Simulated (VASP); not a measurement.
Level of theory: PBEsol GGA, VASP's PBE PAW potentials (set 64) (plane waves; VASP).

Input for VASP

INCAR:
```
SYSTEM = Sc
PREC = Accurate
ENCUT = 520
EDIFF = 1E-6
NELM = 100
ALGO = Normal
LREAL = .FALSE.
LASPH = .TRUE.
ISMEAR = 1
SIGMA = 0.1
GGA = PS
LMAXMIX = 4
LWAVE = .FALSE.
LCHARG = .FALSE.
IBRION = 2
ISIF = 3
NSW = 60
EDIFFG = -0.01
```

**POSCAR**
```
Sc
1.0
  1.6374903774  -2.8362164468   0.0000000000
  1.6374903774   2.8362164468   0.0000000000
  0.0000000000   0.0000000000   5.0867146150
Sc
2
direct
  0.3333330000   0.6666670000   0.2500000000
  0.6666670000   0.3333330000   0.7500000000
```

**KPOINTS**
```
Automatic mesh
0
Gamma
12 12 7
0 0 0
```

POTCAR, in this order: Sc_sv (PBE.64 set). Program: vasp_std.

### Question
Predict the energy per atom (σ→0) and band gap (on the k-mesh).

### Answer

| Property | Value |
|---|---|
| energy per atom (σ→0) | -637.4 kJ/mol-atom |
| band gap (on the k-mesh) | none (metal, semimetal or under 0.01 eV) |

### OSZICAR
```
...
   1 F= -.13212094E+02 E0= -.13211974E+02  d E =-.132121E+02
       N       E                     dE             d eps       ncg     rms          rms(c)
DAV:   1    -0.132124191742E+02   -0.32567E-03   -0.17031E-02  2877   0.276E+00    0.124E-01
DAV:   2    -0.132121898022E+02    0.22937E-03   -0.16455E-03  3440   0.790E-01    0.511E-02
DAV:   3    -0.132121379657E+02    0.51837E-04   -0.15901E-04  3819   0.182E-01    0.193E-02
DAV:   4    -0.132121339898E+02    0.39758E-05   -0.10586E-05  3374   0.453E-02    0.447E-03
DAV:   5    -0.132121339568E+02    0.33069E-07   -0.83142E-07  1679   0.184E-02
   2 F= -.13212134E+02 E0= -.13212017E+02  d E =-.397160E-04
```

The compound is Sc in the hcp structure. This run relaxes it. Symmetry was kept, so distortions that lower it aren't found. The start is the result of an earlier pass.
